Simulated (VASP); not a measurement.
Write the native input for VASP 6.6.1 that does the following.

| Item | Value |
| --- | --- |
| Task | single point |
| Functional | PBE |
| Potentials or basis | VASP PAW PBE potentials, release 64 (Br, Zn) |
| Cutoff | 520 eV |
| k mesh | 1 × 1 × 1 |
| Occupations | gaussian, width 0.01 eV |
| Spin | no spin polarisation |
| Further INCAR settings | ALGO = Normal; EDIFF = 1e-07; NBANDS = 20 |

The structure of Br2Zn lies in POSCAR:

```
ZnBr2
1.0
   11.0000000000      0.0000000000      0.0000000000
    0.0000000000     13.0000000000      0.0000000000
    0.0000000000      0.0000000000     11.0000000000
Br Zn
2 1
Direct
    0.5902090900      0.6446153800      0.5695590900
    0.4121545500      0.3586153800      0.4366227300
    0.5010000000      0.5017307700      0.5030045500
```

These files were run (other wordings do the same):

INCAR

```
PREC     = Accurate       # precision mode
ENCUT    = 520            # plane-wave cutoff, eV
EDIFF    = 1E-7           # SCF threshold, eV
ISMEAR   = 0              # smearing method
SIGMA    = 0.01           # smearing width, eV
LREAL    = F              # projectors in reciprocal space
LASPH    = T              # aspherical terms in the spheres
NELM     = 80             # most SCF steps
ALGO     = Normal         # electronic algorithm
ISIF     = 2              # what is computed and relaxed
LWAVE    = F              # write WAVECAR
LCHARG   = F              # write CHGCAR
GGA      = PE             # functional
NBANDS   = 20             # bands
```

KPOINTS

```
regular mesh
0
Gamma
  1 1 1
```

Potentials or basis: VASP PAW PBE potentials, release 64 (Br, Zn).

Command:

```console
$ cat potpaw_PBE.64/Br/POTCAR potpaw_PBE.64/Zn/POTCAR > POTCAR
$ mpirun -np 1 vasp_gam > vasp.out
```

It gave:

The largest force is 0.120 eV/Å and the gap between the frontier levels is 4.47 eV.

It took 120 s on 1 thread of Intel(R) Xeon(R) Platinum 8559C (Emerald Rapids) (shared host), peak memory 1 GiB.
